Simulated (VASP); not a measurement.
Output of a VASP run:

File OSZICAR:
```
       N       E                     dE             d eps       ncg     rms          rms(c)
DAV:   1     0.132069909672E+03    0.13207E+03   -0.93502E+03   280   0.126E+03
DAV:   2    -0.123828508310E+01   -0.13331E+03   -0.13053E+03   304   0.331E+02
DAV:   3    -0.109952604923E+02   -0.97570E+01   -0.97187E+01   346   0.951E+01
DAV:   4    -0.111509999276E+02   -0.15574E+00   -0.15565E+00   340   0.132E+01
DAV:   5    -0.111546100214E+02   -0.36101E-02   -0.36100E-02   374   0.190E+00    0.340E+00
DAV:   6    -0.104254301107E+02    0.72918E+00   -0.16080E+00   352   0.738E+00    0.259E+00
DAV:   7    -0.103697011212E+02    0.55729E-01   -0.19486E-01   342   0.237E+00    0.161E+00
DAV:   8    -0.103705772742E+02   -0.87615E-03   -0.12933E-02   292   0.114E+00    0.433E-01
DAV:   9    -0.103706353487E+02   -0.58075E-04   -0.26014E-04   370   0.143E-01    0.365E-01
DAV:  10    -0.103716922867E+02   -0.10569E-02   -0.28382E-03   292   0.330E-01    0.184E-01
DAV:  11    -0.103716514376E+02    0.40849E-04   -0.55365E-05   340   0.693E-02    0.127E-01
DAV:  12    -0.103716365492E+02    0.14888E-04   -0.34672E-05   314   0.437E-02    0.489E-02
DAV:  13    -0.103716327145E+02    0.38347E-05   -0.48003E-05   326   0.582E-02    0.282E-02
DAV:  14    -0.103716326759E+02    0.38560E-07   -0.13532E-06   288   0.103E-02
   1 F= -.10371633E+02 E0= -.10371633E+02  d E =-.103716E+02
       N       E                     dE             d eps       ncg     rms          rms(c)
DAV:   1    -0.103765518075E+02   -0.49191E-02   -0.11286E-01   340   0.583E+00    0.456E-01
DAV:   2    -0.103730851581E+02    0.34666E-02   -0.56801E-03   346   0.921E-01    0.207E-01
DAV:   3    -0.103722984720E+02    0.78669E-03   -0.14027E-03   316   0.530E-01    0.853E-02
DAV:   4    -0.103722128316E+02    0.85640E-04   -0.59869E-05   348   0.626E-02    0.317E-02
DAV:   5    -0.103722037543E+02    0.90774E-05   -0.36607E-06   298   0.147E-02    0.131E-02
DAV:   6    -0.103722035226E+02    0.23168E-06   -0.33595E-07   158   0.108E-02
   2 F= -.10372204E+02 E0= -.10372204E+02  d E =-.570847E-03
```

**OUTCAR**
```
------------------------ aborting loop because EDIFF is reached ----------------------------------------
  FORCE on cell =-STRESS in cart. coord.  units (eV):
  Direction    XX          YY          ZZ          XY          YZ          ZX
  --------------------------------------------------------------------------------------
  Total       -0.0404405     -0.0404405     -0.0404405      0.0000000      0.0000000     -0.0000000
  in kB       -0.9441694     -0.9441694     -0.9441694      0.0000000      0.0000000     -0.0000000
  external PRESSURE =      -0.9441694 kB  Pullay stress =       0.0000000 kB
  volume of cell :       68.62
      direct lattice vectors                 reciprocal lattice vectors
    -0.000000000  3.249493176  3.249493176    -0.153870149  0.153870149  0.153870149
     3.249493176 -0.000000000  3.249493176     0.153870149 -0.153870149  0.153870149
     3.249493176  3.249493176  0.000000000     0.153870149  0.153870149 -0.153870149
 POSITION                                       TOTAL-FORCE (eV/Angst)
 -----------------------------------------------------------------------------------
      1.62475      1.62475      1.62475         0.000000      0.000000      0.000000
      4.87424      4.87424      4.87424        -0.000000     -0.000000     -0.000000
     -0.00000      3.24949      3.24949        -0.000000      0.000000     -0.000000
 -----------------------------------------------------------------------------------
    total drift:                                0.000000      0.000000      0.000000
  FREE ENERGIE OF THE ION-ELECTRON SYSTEM (eV)
  ---------------------------------------------------
  free  energy   TOTEN  =       -10.3722035226 eV

  energy  without entropy=      -10.3722035226  energy(sigma->0) =      -10.37220352

 reached required accuracy - stopping structural energy minimisation
```
(Selected blocks of OUTCAR.)

POSCAR:
```
Na2S
1
    0.0000000000     3.2563452419     3.2563452419
    3.2563452419     0.0000000000     3.2563452419
    3.2563452419     3.2563452419     0.0000000000
Na S
2 1
Direct
  0.2500000000   0.2500000000   0.2500000000
  0.7500000000   0.7500000000   0.7500000000
  0.0000000000   0.0000000000   0.0000000000
```

Problem. Write an INCAR and KPOINTS that could have produced this output.

Solution. Several could match; the one computed here: the input of the run itself, PBEsol GGA, plane waves, VASP's PBE PAW potentials (set 64).

**KPOINTS**
```
Automatic mesh
0
Gamma
5 5 5
0 0 0
```

INCAR:
```
! general
SYSTEM = Na2S
PREC   = Accurate
ENCUT  = 400   ! plane-wave cut-off (eV)
LREAL  = F   ! projection in real space or not
LASPH  = T

! electronic loop
EDIFF  = 1E-6
NELM   = 100   ! most electronic steps
ALGO   = Normal

! smearing
ISMEAR = 0   ! Gaussian
SIGMA  = 0.05   ! width (eV)

! functional
GGA    = PS

! ions
IBRION = 2   ! conjugate gradients
NSW    = 60
ISIF   = 3
EDIFFG = -0.02   ! ionic stop

! output
LWAVE  = F
LCHARG = F
```

POTCAR, in this order: Na_pv S (PBE.64 set). Program: vasp_std.

The compound is Na2S in the antifluorite structure. This run relaxes it. Symmetry was kept, so distortions that lower it aren't found. The start is the result of an earlier pass.
